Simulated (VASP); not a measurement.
Here is the system:

```xyz
4
Lattice="3.7380 0.0000 0.0000 0.0000 3.7380 0.0000 0.0000 0.0000 3.7380" Properties=species:S:1:pos:R:3 pbc="T T T"
Cu     0.0000     1.8690     1.8690
Cu     1.8690     0.0000     1.8690
Cu     1.8690     1.8690     0.0000
Au     0.0000     0.0000     0.0000
```

The numbers are results of r2SCAN meta-GGA with spin-orbit coupling, VASP's PBE PAW potentials (set 64) (plane waves; VASP), not measurements. Numerical set-up: 400 eV cut-off, 8×8×8 Γ-centred mesh, Gaussian smearing of 0.050 eV, potentials Cu Au.

Question: What does the run give for the energy per atom (σ→0), band gap (over mesh and band path) with the smallest direct gap where there is one?

Answer: 
- band gap (over mesh and band path) = none (metal, semimetal or under 0.01 eV)
- energy per atom (σ→0) = -20.893 eV/atom

The compound is Cu3Au in the L1_2 structure. It was relaxed first.
